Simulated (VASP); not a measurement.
Data:

```yaml
crystal:
  lattice:
    - [5.80815, 0.00000, 0.00000]
    - [-2.90408, 5.03001, 0.00000]
    - [0.00000, 0.00000, 24.51022]
  atoms:
    - { symbol: Sc, position: [0.00000, 0.00000, 0.35541] }
    - { symbol: Sc, position: [0.33333, 0.66667, 0.45348] }
    - { symbol: Sc, position: [0.66667, 0.33333, 0.54652] }
    - { symbol: Sc, position: [0.00000, 0.00000, 0.64459] }
    - { symbol: Al, position: [0.50146, 0.49854, 0.34918] }
    - { symbol: Al, position: [0.50146, 0.00293, 0.34918] }
    - { symbol: Al, position: [0.99707, 0.49854, 0.34918] }
    - { symbol: Al, position: [0.83068, 0.16932, 0.44961] }
    - { symbol: Al, position: [0.83068, 0.66136, 0.44961] }
    - { symbol: Al, position: [0.33864, 0.16932, 0.44961] }
    - { symbol: Al, position: [0.16932, 0.83068, 0.55039] }
    - { symbol: Al, position: [0.16932, 0.33864, 0.55039] }
    - { symbol: Al, position: [0.66136, 0.83068, 0.55039] }
    - { symbol: Al, position: [0.49854, 0.50146, 0.65082] }
    - { symbol: Al, position: [0.49854, 0.99707, 0.65082] }
    - { symbol: Al, position: [0.00293, 0.50146, 0.65082] }
```

Level of theory: PBE GGA, VASP's PBE PAW potentials (set 64) (plane waves; VASP). Numerical set-up: PREC = Normal, 400 eV cut-off, 6×6×1 Γ-centred mesh, first-order Methfessel-Paxton smearing of 0.10 eV, potentials Sc_sv Al.

### Question
What does the run give for the energy per atom (σ→0), band gap (on the k-mesh) with the smallest direct gap where there is one?

### Answer

```
Item                                                         Value
------------------------  ----------------------------------------
band gap (on the k-mesh)  none (metal, semimetal or under 0.01 eV)
energy per atom (σ→0)                       -438.3 kJ/mol of atoms
```

The cell is a thin slab with vacuum, built from Al3Sc (L1_2): (111) face.
